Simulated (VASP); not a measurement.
# Hf2CO2 in VASP: single point with PBE

Aim: the single point of Hf2CO2 with PBE.

Everything below comes from runs of VASP 6.6.1. Logs are shortened: lines on timing, memory, paths and dates and some standing lists are left out, and cuts for length are marked.

## 1. The slab as given

The cell holds a slab with vacuum, 5 atoms: a = 3.261 Å, b = 3.261 Å, c = 17.600 Å, α = 90.00°, β = 90.00°, γ = 120.00°.

The cell was built by a generator and needn't be a form met in nature.

## 2. Single point, PBE

Input file INCAR:

```
SYSTEM = Hf2CO2
  ALGO = Normal
  EDIFF = 1E-6
  ENCUT = 520
  GGA = PE
  ISIF = 2
  ISMEAR = 0
  LASPH = .TRUE.
  LCHARG = .FALSE.
  LREAL = .FALSE.
  LUSENCCL = .FALSE.
  LWAVE = .FALSE.
  NBANDS = 26
  NELM = 60
  PREC = Accurate
  SIGMA = 0.01
```

Input file KPOINTS:

```
k-points
0
G
  6 6 1
  0 0 0
```

Input file POSCAR:

```
Hf2CO2
1.0
    3.2607981726      0.0000000000      0.0000000000
   -1.6303990863      2.8239340541      0.0000000000
    0.0000000000      0.0000000000     17.6000000000
C Hf O
1 2 2
Direct
    0.0000000000      0.0000000000      0.5000000000
    0.3333333333      0.6666666667      0.5781868042
    0.6666666667      0.3333333333      0.4218131958
    0.6666666667      0.3333333333      0.6315343616
    0.3333333333      0.6666666667      0.3684656384
```

Potentials or basis: VASP PAW PBE potentials, release 64 (C, Hf_pv, O).

On the command line:

```sh
cat potpaw_PBE.64/C/POTCAR potpaw_PBE.64/Hf_pv/POTCAR potpaw_PBE.64/O/POTCAR > POTCAR
mpirun -np 1 vasp_std > vasp.out
```

OUTCAR:

```text
SYSTEM = Hf2CO2
   EDIFF = 1E-6
   ENCUT = 520
   GGA = PE
   ISIF = 2
   ISMEAR = 0
   LASPH = .TRUE.
   LREAL = .FALSE.
   NELM = 60
   PREC = Accurate

 ion  position               nearest neighbor table
   1  0.000  0.000  0.500-   2 2.33   3 2.33   3 2.33   2 2.33   3 2.33   2 2.33
   2  0.333  0.667  0.578-   4 2.10   4 2.10   4 2.10   1 2.33   1 2.33   1 2.33   3 3.33   3 3.33
                             3 3.33
   3  0.667  0.333  0.422-   5 2.10   5 2.10   5 2.10   1 2.33   1 2.33   1 2.33   2 3.33   2 3.33
                             2 3.33
   4  0.667  0.333  0.632-   2 2.10   2 2.10   2 2.10
   5  0.333  0.667  0.368-   3 2.10   3 2.10   3 2.10

  LATTYP: Found a hexagonal cell.
 ALAT       =     3.2607981726
 C/A-ratio  =     5.3974515037

  Lattice vectors:

 A1 = (   3.2607981726,   0.0000000000,   0.0000000000)
 A2 = (  -1.6303990863,   2.8239340541,   0.0000000000)
 A3 = (   0.0000000000,   0.0000000000,  17.6000000000)

Analysis of symmetry for initial positions (statically):
=====================================================================
 Subroutine PRICEL returns:
 Original cell was already a primitive cell.

 Routine SETGRP: Setting up the symmetry group for a
 hexagonal supercell.

 Subroutine GETGRP returns: Found 12 space group operations
 (whereof 12 operations were pure point group operations)
 out of a pool of 24 trial point group operations.

The static configuration has the point symmetry D_3d.

Analysis of symmetry for dynamics (positions and initial velocities):
=====================================================================
 Subroutine PRICEL returns:
 Original cell was already a primitive cell.

 Routine SETGRP: Setting up the symmetry group for a
 hexagonal supercell.

 Subroutine GETGRP returns: Found 12 space group operations
 (whereof 12 operations were pure point group operations)
 out of a pool of 24 trial point group operations.

The dynamic configuration has the point symmetry D_3d.

 Subroutine INISYM returns: Found 12 space group operations
 (whereof 12 operations are pure point group operations),
 and found     1 'primitive' translations

----------------------------------------------------------------------------------------

                                     Primitive cell

  volume of cell :     162.0657

  direct lattice vectors                    reciprocal lattice vectors
     3.260798173  0.000000000  0.000000000     0.306673381  0.177057959 -0.000000000
    -1.630399086  2.823934054  0.000000000     0.000000000  0.354115918  0.000000000
     0.000000000  0.000000000 17.600000000     0.000000000 -0.000000000  0.056818182

  length of vectors
     3.260798173  3.260798173 17.600000000     0.354115918  0.354115918  0.056818182

  position of ions in fractional coordinates (direct lattice)
     0.000000000  0.000000000  0.500000000
     0.333333333  0.666666667  0.578186804
     0.666666667  0.333333333  0.421813196
     0.666666667  0.333333333  0.631534362
     0.333333333  0.666666667  0.368465638

  ion indices of the primitive-cell ions
   primitive index   ion index
                 1           1
                 2           2
                 3           3
                 4           4
                 5           5

----------------------------------------------------------------------------------------

 KPOINTS: k-points

Automatic generation of k-mesh.
 Grid dimensions read from file:
 generate k-points for:    6    6    1

 Generating k-lattice:

  Cartesian coordinates                     Fractional coordinates (reciprocal lattice)
     0.051112230  0.029509660 -0.000000000     0.166666667  0.000000000  0.000000000
     0.000000000  0.059019320  0.000000000     0.000000000  0.166666667  0.000000000
     0.000000000 -0.000000000  0.056818182     0.000000000  0.000000000  1.000000000

  Length of vectors
     0.059019320  0.059019320  0.056818182

  Shift w.r.t. Gamma in fractional coordinates (k-lattice)
     0.000000000  0.000000000  0.000000000

 Subroutine IBZKPT returns following result:
 ===========================================

 Found      7 irreducible k-points:

 Following reciprocal coordinates:
            Coordinates               Weight
  0.000000  0.000000  0.000000      1.000000
  0.166667  0.000000  0.000000      6.000000
  0.333333  0.000000  0.000000      6.000000
  0.500000  0.000000  0.000000      3.000000
  0.166667  0.166667  0.000000      6.000000
  0.333333  0.166667  0.000000     12.000000
  0.333333  0.333333  0.000000      2.000000
   k-points           NKPTS =      7   k-points in BZ     NKDIM =      7   number of bands    NBANDS=     26
   number of dos      NEDOS =    301   number of ions     NIONS =      5
   total plane-waves  NPLWV =  80640
   dimension x,y,z NGX =    24 NGY =   24 NGZ =  140
   dimension x,y,z NGXF=    48 NGYF=   48 NGZF=  280
   ions per type =               1   2   2
   NGX,Y,Z   is equivalent  to a cutoff of  12.24, 12.24, 13.22 a.u.
   NGXF,Y,Z  is equivalent  to a cutoff of  24.47, 24.47, 26.45 a.u.
 SYSTEM =  Hf2CO2
   PREC   = accura    normal or accurate (medium, high low for compatibility)
   ISTART =      0    job   : 0-new  1-cont  2-samecut
   ICHARG =      2    charge: 1-file 2-atom 10-const
   ISPIN  =      1    spin polarized calculation?
   LNONCOLLINEAR =      F non collinear calculations
   LSORBIT =      F    spin-orbit coupling
   LASPH  =      T    aspherical Exc in radial PAW
   ENCUT  =  520.0 eV  38.22 Ry    6.18 a.u.   6.06  6.06 32.72*2*pi/ulx,y,z
   NELM   =     60;   NELMIN=  2; NELMDL= -5     # of ELM steps
   EDIFF  = 0.1E-05   stopping-criterion for ELM
   LREAL  =      F    real-space projection
   EDIFFG = 0.1E-04   stopping-criterion for IOM
   NSW    =      0    number of steps for IOM
   IBRION =     -1    ionic relax: 0-MD 1-quasi-New 2-CG
   NFREE  =      0    steps in history (QN), initial steepest desc. (CG)
   ISIF   =      2    stress and relaxation
   ISYM   =      2    0-nonsym 1-usesym 2-fastsym
   POTIM  = 0.5000    time-step for ionic-motion
   TEBEG  =    0.0;   TEEND  =   0.0 temperature during run
   PSTRESS=    0.0 pullay stress
   NELECT =      36.0000    total number of electrons
   NUPDOWN=      -1.0000    fix difference up-down
   EMIN   =  10.00;   EMAX   =-10.00  energy-range for DOS
   EFERMI =   0.00;   METHOD = LEGACY
   ISMEAR =     0;   SIGMA  =   0.01  broadening in eV -4-tet -1-fermi 0-gaus
   EFERMI_NEDOS =   21; number of points for ismear=-14 and -15
   IALGO  =     38    algorithm
   IMIX   =      4    mixing-type and parameters
     AMIX     =   0.40;   BMIX     =  1.00
     AMIX_MAG =   1.60;   BMIX_MAG =  1.00
  volume/ion in A,a.u.               =      32.41       218.73
  Fermi-wavevector in a.u.,A,eV,Ry     =   0.991468  1.873602 13.374642  0.983008
  Thomas-Fermi vector in A             =   2.123211
   LORBIT       =      0    0 simple, 1 ext, 2 COOP (PROOUT), +10 PAW based schemes
   GGA     = PE    functional components
   LHFCALC =     F    Hartree Fock is set to
   AEXX    =    0.0000 exact exchange contribution
   IVDW    =     0    specifies the selected vdW correction
   LEPSILON=     F    determine dielectric tensor
   LRPA    =     F    only Hartree local field effects (RPA)
 non-spin polarized calculation
 Gauss-broadening in eV      SIGMA  =   0.01
  energy-cutoff  :      520.00
  volume of cell :      162.07
 maximum number of plane-waves:      4398
   NGX = 13   NGY = 13   NGZ = 65

 number of electron      36.0000009 magnetization

 Free energy of the ion-electron system (eV)
  ---------------------------------------------------
  ext. energy  EPLUGINS =         0.00000000
  ---------------------------------------------------
  free energy    TOTEN  =       -50.65209163 eV

  energy without entropy =      -50.65209163  energy(sigma->0) =      -50.65209163

 E-fermi :  -1.3928     XC(G=0):  -5.0223

 val. band max:       -1.4494577054   @ k =   0.0000   0.0000   0.0000
 cond. band min:      -0.4558233640   @ k =   0.5000   0.0000   0.0000
 fundamental gap:      0.9936343413
 Fermi energy:        -1.3927559512

 k-point     1 :       0.0000    0.0000    0.0000
  band No.  band energies     occupation
      1     -32.2023      2.00000
      2     -31.9204      2.00000
      3     -31.7068      2.00000
      4     -31.7068      2.00000
      5     -31.6802      2.00000
      6     -31.6802      2.00000
[... 18 lines left out ...]
     25       2.9152      0.00000
     26       3.9030      0.00000

 k-point     2 :       0.1667    0.0000    0.0000
  band No.  band energies     occupation
      1     -32.1518      2.00000
      2     -31.9724      2.00000
      3     -31.8599      2.00000
      4     -31.8101      2.00000
      5     -31.7473      2.00000
      6     -31.7076      2.00000
[... 18 lines left out ...]
     25       3.5496      0.00000
     26       3.9969      0.00000

 k-point     3 :       0.3333    0.0000    0.0000
  band No.  band energies     occupation
      1     -32.2545      2.00000
      2     -32.1888      2.00000
      3     -32.0357      2.00000
      4     -31.8425      2.00000
      5     -31.8231      2.00000
      6     -31.7658      2.00000
[... 18 lines left out ...]
     25       4.6558      0.00000
     26       5.1316      0.00000

 k-point     4 :       0.5000    0.0000    0.0000
  band No.  band energies     occupation
      1     -32.4081      2.00000
      2     -32.3409      2.00000
      3     -31.9630      2.00000
      4     -31.8597      2.00000
      5     -31.8547      2.00000
      6     -31.7955      2.00000
[... 18 lines left out ...]
     25       5.1996      0.00000
     26       6.2845      0.00000

 k-point     5 :       0.1667    0.1667    0.0000
  band No.  band energies     occupation
      1     -32.1375      2.00000
      2     -32.1010      2.00000
      3     -32.0608      2.00000
      4     -31.8416      2.00000
      5     -31.8298      2.00000
      6     -31.7840      2.00000
[... 18 lines left out ...]
     25       4.4854      0.00000
     26       4.5287      0.00000

 k-point     6 :       0.3333    0.1667    0.0000
  band No.  band energies     occupation
      1     -32.3207      2.00000
      2     -32.2732      2.00000
      3     -31.9669      2.00000
      4     -31.9494      2.00000
      5     -31.8872      2.00000
      6     -31.8415      2.00000
[... 18 lines left out ...]
     25       5.1950      0.00000
     26       6.2788      0.00000

 k-point     7 :       0.3333    0.3333    0.0000
  band No.  band energies     occupation
      1     -32.2404      2.00000
      2     -32.2404      2.00000
      3     -32.1246      2.00000
      4     -32.0316      2.00000
      5     -31.8867      2.00000
      6     -31.8867      2.00000
[... 18 lines left out ...]
     25       5.9336      0.00000
     26       5.9336      0.00000

------------------------ aborting loop because EDIFF is reached ----------------------------------------

  FORCE on cell =-STRESS in cart. coord.  units (eV):
  Direction    XX          YY          ZZ          XY          YZ          ZX
  --------------------------------------------------------------------------------------
  -------------------------------------------------------------------------------------
  Total        0.1511314      0.1511314     -0.3471111      0.0000000      0.0000000     -0.0000000
  in kB        1.4940814      1.4940814     -3.4315313      0.0000000      0.0000000     -0.0000000
  external PRESSURE =      -0.1477895 kB  Pullay stress =       0.0000000 kB

 VOLUME and BASIS-vectors are now :
 -----------------------------------------------------------------------------
  energy-cutoff  :      520.00
  volume of cell :      162.07
      direct lattice vectors                 reciprocal lattice vectors
     3.260798173  0.000000000  0.000000000     0.306673381  0.177057959 -0.000000000
    -1.630399086  2.823934054  0.000000000     0.000000000  0.354115918  0.000000000
     0.000000000  0.000000000 17.600000000     0.000000000 -0.000000000  0.056818182

 POSITION                                       TOTAL-FORCE (eV/Angst)
 -----------------------------------------------------------------------------------
      0.00000      0.00000      8.80000        -0.000000      0.000000      0.000000
     -0.00000      1.88262     10.17609         0.000000     -0.000000      0.147112
      1.63040      0.94131      7.42391        -0.000000      0.000000     -0.147112
      1.63040      0.94131     11.11500         0.000000      0.000000     -0.150826
     -0.00000      1.88262      6.48500        -0.000000      0.000000      0.150826
 -----------------------------------------------------------------------------------
    total drift:                                0.000000      0.000000      0.000000

  FREE ENERGIE OF THE ION-ELECTRON SYSTEM (eV)
  ---------------------------------------------------
  free  energy   TOTEN  =       -50.6520916346 eV

  energy  without entropy=      -50.6520916346  energy(sigma->0) =      -50.65209163
```

Wall time 22 s (1 × NVIDIA H100 80GB with 1 thread of AMD EPYC 7R13 (Zen 3), shared host); peak memory 1.3 GiB.

What came out:

```
Free energy            : -50.6521 eV
Largest force          : 0.151 eV/Å
Band gap on the k mesh : 0.99 eV, indirect (least direct gap 2.12 eV)
```

Forces in eV/Å, atoms in the order of the input:
```
C    0.000  0.000  0.000
Hf   0.000  0.000  0.147
Hf   0.000  0.000 -0.147
O    0.000  0.000 -0.151
O    0.000  0.000  0.151
```

Caveat: spin-orbit coupling is left out, which moves the levels of the heavy elements.
